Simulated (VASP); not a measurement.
Consider the following.

```yaml
crystal:
  lattice:
    - [5.32569, 0.00000, 0.00000]
    - [0.00000, 8.69681, 0.00000]
    - [0.00000, 0.00000, 25.16412]
  atoms:
    - { symbol: Cs, position: [0.49595, 0.75000, 0.35151] }
    - { symbol: Cs, position: [0.83827, 0.25000, 0.44979] }
    - { symbol: Cs, position: [0.16173, 0.75000, 0.55021] }
    - { symbol: Cs, position: [0.50405, 0.25000, 0.64849] }
```

Method: PBE GGA, VASP's PBE PAW potentials (set 64) (plane waves; VASP). Run with PREC = Normal, 400 eV cut-off, 5×4×1 Γ-centred mesh, first-order Methfessel-Paxton smearing of 0.10 eV, potentials Cs_sv.

Unless said otherwise, spin-orbit coupling is left out, though it shifts the bands of the heavy elements here.

### Question
Estimate the energy per atom (σ→0), band gap (on the k-mesh) with the smallest direct gap where there is one.

### Answer

- band gap (on the k-mesh) = none (metal, semimetal or under 0.01 eV)
- energy per atom (σ→0) = -0.740 eV/atom

Total energies compare only between runs with the same potentials, cut-off and functional.

The cell is a thin slab with vacuum, built from Cs (bcc): (211) face.
